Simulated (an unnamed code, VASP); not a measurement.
## Ge7F2 in two plane-wave programs

Aim: how closely do two programs agree when they are given the same cell, functional and k mesh? Of the first pair: The structure shown is the start of the unnamed-code relaxation below; VASP solves that cell, so the two are compared at the walk's first step.

Main program and level: unnamed code; plane waves, with VASP 6.6.1 beside it; PBEsol.

### Step 1. The structure

The cell holds 18 atoms: 14 Ge and 4 F. Its edges and angles: a = 4.001 Å, b = 5.658 Å, c = 56.700 Å, α = 90.0°, β = 90.0°, γ = 90.0°. It derives from Ge. Vacuum lies along c.

### Step 2. The unnamed code: relaxation, PBEsol

The unnamed code runs on its PAW soft_1 files.

The two programs are compared at the cell with which this relaxation starts, whose forces are those of its first step.

The input, input.yaml:

```yaml
crystal:
  lattice:
    - [4.000810168, 0.0, 0.0]
    - [0.0, 5.658, 0.0]
    - [0.0, 0.0, 56.7]
  atoms:
    - { symbol: Ge, position: [0.0, 0.0, 0.394158461] }
    - { symbol: Ge, position: [0.0, 0.75, 0.4294389738] }
    - { symbol: Ge, position: [0.5, 0.5, 0.4294389738] }
    - { symbol: Ge, position: [0.5, 0.25, 0.394158461] }
    - { symbol: Ge, position: [0.0, 0.0, 0.4647194873] }
    - { symbol: Ge, position: [0.0, 0.75, 0.5] }
    - { symbol: Ge, position: [0.5, 0.5, 0.5] }
    - { symbol: Ge, position: [0.5, 0.25, 0.4647194873] }
    - { symbol: Ge, position: [0.0, 0.0, 0.5352805127] }
    - { symbol: Ge, position: [0.0, 0.75, 0.5705610262] }
    - { symbol: Ge, position: [0.5, 0.5, 0.5705610262] }
    - { symbol: Ge, position: [0.5, 0.25, 0.5352805127] }
    - { symbol: Ge, position: [0.0, 0.0, 0.605841539] }
    - { symbol: Ge, position: [0.5, 0.25, 0.605841539] }
    - { symbol: F, position: [0.0, 0.827601046, 0.369829167] }
    - { symbol: F, position: [0.5, 0.422398954, 0.369829167] }
    - { symbol: F, position: [0.0, 0.827601046, 0.630170833] }
    - { symbol: F, position: [0.5, 0.422398954, 0.630170833] }
  periodic: [true, true, false]
kpoints:
  mp_grid: { grid: [6, 4, 1] }
hamiltonian:
  xc: pbesol
  pseudopotentials: { kind: paw, paw: { folder: soft_1 }, xc_functional: pbe }
scf:
  occupations: { method: fermi_dirac, width: 0.02 }
relax:
  f_tol: 0.02
  max_steps: 100
```

Run with:

```sh
> dft run input.yaml --threads 3 --pin off --max-ram 92160MiB --backend cuda --events-out ev --progress --plain --runs-dir out --devices 1 --max-vram 13GiB
```

Numbers of over 12 decimals in the logs are rounded to 6 here.

The program printed:

```text
GPUs: using 1 of 1 available (devices: 1).
Engine: dft, x86_64-unknown-linux-gnu
Pseudopotentials: kind: paw
Pseudopotential: Ge, paw, valence charge 14, recommended cutoff 420 eV (normal), soft_1/Ge.paw
Pseudopotential: F, paw, valence charge 7, recommended cutoff 420 eV (normal), soft_1/F.paw
Functional definition: PBEsol
  exchange = pbesol_x
  correlation = pbesol_c
device memory: the entry about to start is reckoned to put 8.0 GiB on a device that reports 40.6 GiB free (of which the cap on the GPU budget leaves the run 13.0 GiB)
GPU FFT provider: cuFFT
GPU libraries: cuBLAS 13.8.2, cuFFT 12.4.0, cuSOLVER 12.3.4
Crystal: 18 atoms, lattice volume = 1283.494 Å³
Basis set: ecut = 420 eV, 25263 PW (Γ), exchange–correlation on 54×80×768 points (8 copies of the dense FFT grid, shifted against one another)
Bands: 135, of which v1, the nominal top of the filled ones, is band 112 counted from 1 (111 counted from 0)
Symmetry: 8 space group operations
Space group: Pmma (ITA 51), of the structure as read, at distance tolerance 1.1e-4 Å
k-points: 12 of 24
Non-local potential: Ge, projectors of the file, l = 0: 2, l = 1: 2, l = 2: 3, l = 3: 1
Non-local potential: F, projectors of the file, l = 0: 2, l = 1: 2, l = 2: 1
PAW form: soft (Blöchl's): semilocal exchange-correlation on the pseudo side does not see the compensation charge
PAW frozen core: Ge, regenerated for the run's functional, and the local potential with it (the file was generated under x = pbe(κ = 0.804, μ = 0.219515), c = pbe(β = 0.066725))
PAW frozen core: F, regenerated for the run's functional, and the local potential with it (the file was generated under x = pbe(κ = 0.804, μ = 0.219515), c = pbe(β = 0.066725))
PAW one-centre angular grid: Ge, 590 points (default); XC on 64 Gauss nodes
PAW one-centre angular grid: F, 110 points (default); XC on 64 Gauss nodes
Initial density: superposition of atomic densities (neutral atoms: chi_scale 0, normalization atom)
Initial wavefunctions: pseudopotential atomic-orbital guess
GPU buffer pool allocated for 414720 grid points (all kernels)
GPU transforms: local potential and band sums: pruned to the plane-wave sphere, on 27×40×384
Functional: x = pbesol(κ = 0.804, μ = 0.123457), c = pbesol(β = 0.046)
SCF iter   1: F=—  HF=-62752.861114 eV  |F-HF|=—  |Δ(HF+E_count)|=         —  Δρ=3.22e-2  dr2=1.22e1  ethr=3.10e-3  ⟨swp⟩=8.8  Hψ=7721  notcnv=0  defer=87
preconditioner: auto → Resta (q_TF=auto, 2.040 Å⁻¹)  ε∞=1.5  [insulator: Δε(μ)=0.265 eV  Ē_g=21.825 eV  σ=0.020 eV  W_gap=1.00  n_scr=196 (ndim 8)  ℏωp=15.5 eV  f_vac=0.702  D(μ)=0.01/eV (n_scr^D=0)  ε∞_Penn≈1.5  vacuum switching on, ρ_ref=3.5e-2 e/Å³]
SCF iter   2: F=—  HF=-62751.117735 eV  |F-HF|=—  |Δ(HF+E_count)|=    1.74e0  Δρ=2.40e-2  dr2=7.86e0  ethr=3.10e-3  ⟨swp⟩=3.8  Hψ=2814  notcnv=0  defer=203
preconditioner: auto → LDOS  [insulator: Δε(μ)=0.109 eV  Ē_g=21.571 eV  σ=0.020 eV  W_gap=0.88  n_scr=196 (ndim 8)  ℏωp=15.5 eV  f_vac=0.705  D(μ)=0.79/eV (n_scr^D=6)  ε∞_Penn≈1.5  β→1.0]
SCF iter   3: F=—  HF=-62750.118338 eV  |F-HF|=—  |Δ(HF+E_count)|=   9.99e-1  Δρ=5.53e-3  dr2=1.13e0  ethr=3.10e-3  ⟨swp⟩=3.2  Hψ=2390  notcnv=0  defer=191
SCF iter   4: F=—  HF=-62750.132604 eV  |F-HF|=—  |Δ(HF+E_count)|=   1.43e-2  Δρ=3.82e-3  dr2=1.09e0  ethr=5.06e-4  ⟨swp⟩=3.8  Hψ=2532  notcnv=0  defer=201
SCF iter   5: F=—  HF=-62750.004236 eV  |F-HF|=—  |Δ(HF+E_count)|=   1.28e-1  Δρ=1.29e-3  dr2=1.44e-1  ethr=4.87e-4  ⟨swp⟩=3.2  Hψ=2233  notcnv=0  defer=188
SCF iter   6: F=—  HF=-62749.983360 eV  |F-HF|=—  |Δ(HF+E_count)|=   2.09e-2  Δρ=3.41e-4  dr2=9.21e-3  ethr=6.44e-5  ⟨swp⟩=3.8  Hψ=2211  notcnv=0  defer=189
SCF iter   7: F=—  HF=-62749.983305 eV  |F-HF|=—  |Δ(HF+E_count)|=   5.46e-5  Δρ=1.83e-4  dr2=3.45e-4  ethr=4.11e-6  ⟨swp⟩=2.2  Hψ=2102  notcnv=0  defer=189
SCF iter   8: F=—  HF=-62749.983379 eV  |F-HF|=—  |Δ(HF+E_count)|=   7.41e-5  Δρ=6.10e-5  dr2=3.49e-5  ethr=1.54e-7  ⟨swp⟩=3.0  Hψ=3130  notcnv=0  defer=189
SCF iter   9: F=-62749.983381 eV  HF=-62749.983382 eV  |F-HF|=1.28e-6  |Δ(HF+E_count)|=   2.44e-6  Δρ=1.05e-5  dr2=1.96e-6  ethr=4.46e-9  ⟨swp⟩=6.0  Hψ=6613  notcnv=0
SCF 1 converged in 9 iterations: F = -62749.983381 eV  dr2 = 1.96e-6
  greatest PAW one-centre occupation: 0.999 electrons in one spin orbital (limit 2), on the Ge atom at site 12 (counted from 0), in its partial waves of l = 2
relax step   1: F+E_penalty+E_count = -62749.98338057 eV  Δ(F+E_penalty+E_count) = +0.000e0 eV  max|allowed force component| = 1.310e0 eV/Å  Δτ_max = 0.0000 Å  (9 SCF iters, dr2 threshold 1.00e-5 eV, accepted)
[...]
relax step   3: F+E_penalty+E_count = -62750.13684346 eV  Δ(F+E_penalty+E_count) = -2.170e-2 eV  max|allowed force component| = 3.566e-1 eV/Å  Δτ_max = 0.1943 Å  (7 SCF iters, dr2 threshold 1.99e-5 eV, accepted)
[...]
relax step   4: F+E_penalty+E_count = -62750.16817330 eV  Δ(F+E_penalty+E_count) = -3.133e-2 eV  max|allowed force component| = 4.244e-2 eV/Å  Δτ_max = 0.0757 Å  (6 SCF iters, dr2 threshold 2.36e-5 eV, accepted)
[...]
relax step   5: F+E_penalty+E_count = -62750.16870541 eV  Δ(F+E_penalty+E_count) = -5.321e-4 eV  max|allowed force component| = 3.411e-3 eV/Å  Δτ_max = 0.0106 Å  (7 SCF iters, accepted)
SCF converged after 7 iterations
Free energy (F): -62750.168705 eV
Harris-Foulkes:  -62750.168705 eV  (|F-HF|=1.64e-8)
Internal energy: -62750.168703 eV  (E = F + TS)
E sigma→0 (E₀):  -62750.168704 eV
Entropy (-TS):   -0.000003 eV (-0.000 meV/atom)
Fermi energy:    -6.544591 eV
--- Per-component energies (eV) ---
  E_band       = -5563.416024
  E_kinetic    = 2084.859456
  E_local      = -1815990.431885  (includes V_loc(G=0)·N_el)
  E_nonlocal   = 3427.360844
  E_hartree    = 905298.131265
  E_xc         = -1294.567427
  E_vxc        = -1298.315215  (∫ρ·V_xc dr)
  E_paw        = -28411.101009  (= ΣΔE_a)
  E_vpaw       = -4383.160868  (= ΣTr[D̂ρ^β])
  E_aug_tail   = 0.003060  (compensation charges beyond the density's cutoff)
  E_ewald      = 872122.556095
  E_core_change = 13.020900  (= ΣΔE_core)
  E_smearing   = -0.000003  (= −TS)
  E_closure    = 0.000000  (closes the sum)
  Σ components = -62750.168705   (vs F -62750.168705, Δ=0.00e0)
--- Forces (eV/Å), atoms counted from 1 ---
  atom   1  Ge    -0.00000000     0.00301352    -0.00179389
  atom   2  Ge    -0.00000000    -0.00069638    -0.00042534
  atom   3  Ge     0.00000000     0.00069638    -0.00042534
  atom   4  Ge     0.00000000    -0.00301352    -0.00179389
  atom   5  Ge    -0.00000000     0.00029856    -0.00106139
  atom   6  Ge     0.00000000    -0.00034106     0.00000000
  atom   7  Ge    -0.00000000     0.00034106    -0.00000000
  atom   8  Ge     0.00000000    -0.00029856    -0.00106139
  atom   9  Ge    -0.00000000     0.00029856     0.00106139
  atom  10  Ge    -0.00000000    -0.00069638     0.00042534
  atom  11  Ge     0.00000000     0.00069638     0.00042534
  atom  12  Ge     0.00000000    -0.00029856     0.00106139
  atom  13  Ge    -0.00000000     0.00301352     0.00179389
  atom  14  Ge     0.00000000    -0.00301352     0.00179389
  atom  15  F     -0.00000000     0.00069070     0.00341053
  atom  16  F      0.00000000    -0.00069070     0.00341053
  atom  17  F     -0.00000000     0.00069070    -0.00341053
  atom  18  F      0.00000000    -0.00069070    -0.00341053
  max |Σ_I F_I| component: 1.73e-18 eV/Å
--- Relaxed structure (5 steps of the walk, 5 accepted, 0 SCFs on fresh bases) ---
  F+E_penalty+E_count = -62750.16870541 eV   max|allowed force component| = 3.411e-3 eV/Å
  cell:  # Å, volume = 1283.4943 Å³
    - [4.000810168, 0.0, 0.0]
    - [0.0, 5.658, 0.0]
    - [0.0, 0.0, 56.7]
  atoms:
    - { symbol: Ge, position: [0, 0.00339289, 0.394056] }
    - { symbol: Ge, position: [0, 0.750232, 0.429336] }
    - { symbol: Ge, position: [0.500000, 0.499768, 0.429336] }
    - { symbol: Ge, position: [0.500000, 0.246607, 0.394056] }
    - { symbol: Ge, position: [0, 9.715685654311393e-5, 0.464667] }
    - { symbol: Ge, position: [0, 0.750023, 0.5] }
    - { symbol: Ge, position: [0.500000, 0.499977, 0.5] }
    - { symbol: Ge, position: [0.500000, 0.249903, 0.464667] }
    - { symbol: Ge, position: [0, 9.715685654311393e-5, 0.535333] }
    - { symbol: Ge, position: [0, 0.750232, 0.570664] }
    - { symbol: Ge, position: [0.500000, 0.499768, 0.570664] }
    - { symbol: Ge, position: [0.500000, 0.249903, 0.535333] }
    - { symbol: Ge, position: [0, 0.00339289, 0.605944] }
    - { symbol: Ge, position: [0.500000, 0.246607, 0.605944] }
    - { symbol: F, position: [2.6566661983834523e-19, 0.817970, 0.369491] }
    - { symbol: F, position: [0.500000, 0.432030, 0.369491] }
    - { symbol: F, position: [-2.6566661983834523e-19, 0.817970, 0.630509] }
    - { symbol: F, position: [0.500000, 0.432030, 0.630509] }
```

It took 19 s on 1 × NVIDIA H100 80GB HBM3 (shared by up to 6 runs) with 3 threads of AMD EPYC 7R13 (Zen 3), shared host; peak memory 1.2 GiB.

In the SCF lines HF is the Harris–Foulkes energy and dr2 the Hartree energy of the density residual, in eV; the loop may stop once dr2 is under the threshold and the program's other checks hold. Hψ counts applications of the Hamiltonian.

[end of part 1 of 3]

[Lines on the potential files, build, host, timing and source positions are cut from VASP's logs without a mark.]

[Logs are printed without paths, hosts, clocks, repeated set-up lines and the standing remarks that a program may print on its own settings, such as how far it seeks lower states.]

[Hosts, paths, dates, database ids (printed as entryN), source tags and the programs' standing remarks are cut or masked in the printed files.]

[VASP runs that did not converge can be left out without a line of their own.]
